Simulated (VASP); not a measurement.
Given:

```
PbTiO3
1.0
    3.90000     0.00000     0.00000
    0.00000     3.90000     0.00000
    0.00000     0.00000     4.15000
Ti Pb O
1 1 3
Cartesian
  1.95000   1.95000   2.23270
  0.00000   0.00000   0.00000
  1.95000   1.95000   0.46480
  0.00000   1.95000   2.53980
  1.95000   0.00000   2.53980
```

Level of theory: PBE GGA, VASP's PBE PAW potentials (set 64) (plane waves; VASP 6.6.1). Numerical set-up: 400 eV cut-off, 5×5×4 Γ-centred mesh, Fermi-Dirac smearing of 0.050 eV, potentials Ti_sv Pb_d O.

At this cut-off the stress carries a Pulay error, which pulls relaxed volumes low.

### Question
Give the force on each atom (eV/Å).

### Answer

```
atom     Fx     Fy      Fz
----  -----  -----  ------
Ti1   0.000  0.000   0.143
Pb2   0.000  0.000   0.085
O3    0.000  0.000  -0.423
O4    0.000  0.000   0.098
O5    0.000  0.000   0.098
```

### Question
Give the stress tensor in GPa (positive for a compressed cell).

### Answer

```
-0.03   0.00   0.00
 0.00  -0.03   0.00
 0.00   0.00   1.62
```
The pressure is its mean diagonal, 0.52 GPa.

The structure is a typed PbTiO3 crystal (P4mm). The cell was not relaxed at this level.
